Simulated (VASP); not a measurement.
Na6Sc3InSe3N (an interface model), 14 atoms in the cell. The cell holds a interface, 14 atoms: a = 4.668 Å, b = 4.666 Å, c = 15.925 Å, α = 86.88°, β = 91.23°, γ = 94.05°. The cell was built by a generator and needn't be a form met in nature.

- Program: VASP 6.6.1
- Task: single point
- Functional: PBE
- Potentials or basis: VASP PAW PBE potentials, release 64 (In_d, N, Sc_sv, Se, Na_pv)
- Cutoff: 520 eV
- k mesh: 3 × 3 × 1
- Occupations: gaussian, width 0.1 eV
- Spin: no spin polarisation
- Hubbard terms: Sc d U = 3.0 eV
- Dipole correction: no
- Further INCAR settings: ALGO = Normal; EDIFF = 1e-07; NBANDS = 68

Potentials or basis: VASP PAW PBE potentials, release 64 (In_d, N, Sc_sv, Se, Na_pv).

Run with:

```sh
$ cat potpaw_PBE.64/In_d/POTCAR potpaw_PBE.64/N/POTCAR potpaw_PBE.64/Sc_sv/POTCAR potpaw_PBE.64/Se/POTCAR potpaw_PBE.64/Na_pv/POTCAR > POTCAR
$ mpirun -np 1 vasp_std > vasp.out
```

Hardware: 1 thread of Intel(R) Xeon(R) Platinum 8488C (Sapphire Rapids), with other jobs on the host.

Problem. Estimate the wall time of this run.

Solution. Wall time 2.5 min on 1 thread of Intel(R) Xeon(R) Platinum 8488C (Sapphire Rapids), on a shared host, peak memory 0.42 GiB. Counts: scf iterations 19, k points 5.
